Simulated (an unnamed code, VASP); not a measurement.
One calculation of Al2SiB2, two programs

Contents of INCAR:

```
SYSTEM = Al2SiB2
PREC = Accurate ; ENCUT = 520
EDIFF = 1E-7 ; ISMEAR = 0
SIGMA = 0.1 ; LREAL = .FALSE.
LASPH = .TRUE. ; NELM = 60
ALGO = Normal ; ISIF = 2
LWAVE = .FALSE. ; LCHARG = .FALSE.
LDIPOL = .TRUE. ; IDIPOL = 3
DIPOL = 0.5 0.5 0.498 ; GGA = PE
NBANDS = 16
```

The input KPOINTS:

```
regular mesh
0
G
  6 6 1
  0 0 0
```

The input POSCAR:

```
Al2SiB2
1.0
    3.2453722500      0.0000000000      0.0000000000
   -1.6226861300      2.8105750700      0.0000000000
    0.0000000000      0.0000000000     18.0000000000
Al Si B
2 1 2
Direct
    0.6666666700      0.3333333300      0.5987521400
    0.3333333300      0.6666666700      0.5987521400
    0.0000000000      0.0000000000      0.4876666700
    0.3333333300      0.6666666700      0.4012478600
    0.6666666700      0.3333333300      0.4012478600
```

Input for the unnamed code:

```yaml
crystal:
  lattice:
    - [3.24537225, 0.0, 0.0]
    - [-1.62268613, 2.81057507, 0.0]
    - [0.0, 0.0, 18.0]
  atoms:
    - { symbol: Al, position: [0.66666667, 0.33333333, 0.59875214] }
    - { symbol: Al, position: [0.33333333, 0.66666667, 0.59875214] }
    - { symbol: Si, position: [0.0, 0.0, 0.48766667] }
    - { symbol: B, position: [0.33333333, 0.66666667, 0.40124786] }
    - { symbol: B, position: [0.66666667, 0.33333333, 0.40124786] }
  periodic: [true, true, false]
basis:
  ecutwfc: 420
kpoints:
  mp_grid: { grid: [6, 6, 1] }
hamiltonian:
  xc: pbe
scf:
  occupations: { method: gaussian, width: 0.1 }
  lower_state_search: "off"
output:
  forces: true
  stress: true
  eigenvalues: true
```

Alike in both runs: task single point; functional PBE; k mesh 6 × 6 × 1; occupations gaussian, width 0.1 eV; no spin polarisation.

|  | VASP | unnamed code |
| --- | --- | --- |
| version | VASP 6.6.1 | unnamed code |
| potentials or method | VASP PAW PBE potentials, release 64 (Al, Si, B) | scalar-relativistic, plane waves, PAW |
| plane-wave cutoff (eV) | 520 | 420 |
| valence electrons in the cell | 16 | 16 |

```csv
,VASP,unnamed code,unnamed code less VASP
gap on the k mesh at the Fermi level (eV),none,none,-
rms of the force components (eV/Å),0.209,0.203,-0.0052
```

Atom by atom the forces differ by 0.007 eV/Å (rms over components). A gap of «none» marks a metal or a gap that the smearing closes. With one functional, cell and mesh, what is left measures potentials, basis and numerics. The unnamed code warned: «slab_cell_height_set».

Caveats: the k mesh is coarse (spacing up to 0.37 Å⁻¹), so the values aren't converged.

Time and hardware:

- unnamed code: 4.2 s of wall time on 1 thread of an Arm Neoverse V1, started by `dft run input.yaml --threads 1 --pin off --max-ram 2048MiB --backend cpu --events-out ev --progress --plain --runs-dir out`.

Each run was timed once on a host shared with other jobs, which can slow it. A run may also have computed things that aren't shown. The unnamed code was a development build.
